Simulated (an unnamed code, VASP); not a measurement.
**ZrSeS in VASP and in the unnamed code**

Contents of INCAR:

```
SYSTEM = ZrSeS
PREC     = Accurate       ! precision mode
ENCUT    = 520            ! plane-wave cutoff, eV
EDIFF    = 1E-6           ! SCF threshold, eV
ISMEAR   = 0              ! smearing method
SIGMA    = 0.05           ! smearing width, eV
LREAL    = .False.        ! projectors in reciprocal space
LASPH    = .True.         ! aspherical terms in the spheres
NELM     = 100            ! most SCF steps
ALGO     = Normal         ! electronic algorithm
ISIF     = 2              ! what is computed and relaxed
LWAVE    = .False.        ! write WAVECAR
LCHARG   = .False.        ! write CHGCAR
LDIPOL   = .True.       
IDIPOL   = 3            
DIPOL    = 0.5 0.5 0.527
GGA      = PE             ! functional
IVDW     = 12             ! dispersion correction
NBANDS   = 19             ! bands
```

The input KPOINTS:

```
regular mesh
0
Gamma
  9 9 1
  0 0 0
```

Contents of POSCAR:

```
ZrSeS
1.0
    3.6033653361      0.0000000000      0.0000000000
   -1.8016826680      3.1206059202      0.0000000000
    0.0000000000      0.0000000000     24.0249964685
Zr S Se
1 1 1
Direct
    0.0000000000      0.0000000000      0.5231825740
    0.3333333333      0.6666666667      0.4604578506
    0.3333333333      0.6666666667      0.5962538428
```

Input for the unnamed code:

```yaml
crystal:
  lattice:
    - [3.6033653361, 0.0, 0.0]
    - [-1.801682668, 3.1206059202, 0.0]
    - [0.0, 0.0, 24.0249964685]
  atoms:
    - { symbol: Zr, position: [0.0, 0.0, 0.523182574] }
    - { symbol: S, position: [0.3333333333, 0.6666666667, 0.4604578506] }
    - { symbol: Se, position: [0.3333333333, 0.6666666667, 0.5962538428] }
basis:
  ecutwfc: 420
kpoints:
  mp_grid: { grid: [9, 9, 1] }
hamiltonian:
  xc: pbe
  dispersion: d3bj
scf:
  occupations: { method: gaussian, width: 0.05 }
output:
  forces: true
  eigenvalues: true
efield:
  axis: 3
  dipole_correction: true
  ramp_width: 0.04
```

Alike in both runs: task single point; functional PBE; dispersion D3(BJ); k mesh 9 × 9 × 1; occupations gaussian, width 0.05 eV; no spin polarisation.

|  | VASP | unnamed code |
| --- | --- | --- |
| version | VASP 6.6.1 | unnamed code |
| potentials or method | VASP PAW PBE potentials, release 64 (Zr_sv, S, Se) | scalar-relativistic, plane waves, PAW |
| plane-wave cutoff (eV) | 520 | 420 |
| valence electrons in the cell | 24 | 34 |

|  | VASP | unnamed code | unnamed code less VASP |
| --- | --- | --- | --- |
| gap on the k mesh at the Fermi level (eV) | 0.92 | 0.92 | +0.001 |
| least direct gap on the mesh (eV) | 1.21 | 1.21 | 0.000 |
| rms of the force components (eV/Å) | 0.005 | 0.001 | -0.0042 |

Atom by atom the forces differ by 0.006 eV/Å (rms over components). The functional is the same, so the differences come from potentials, cutoffs and numerics. The two sets of potentials don't hold the same shells in valence.
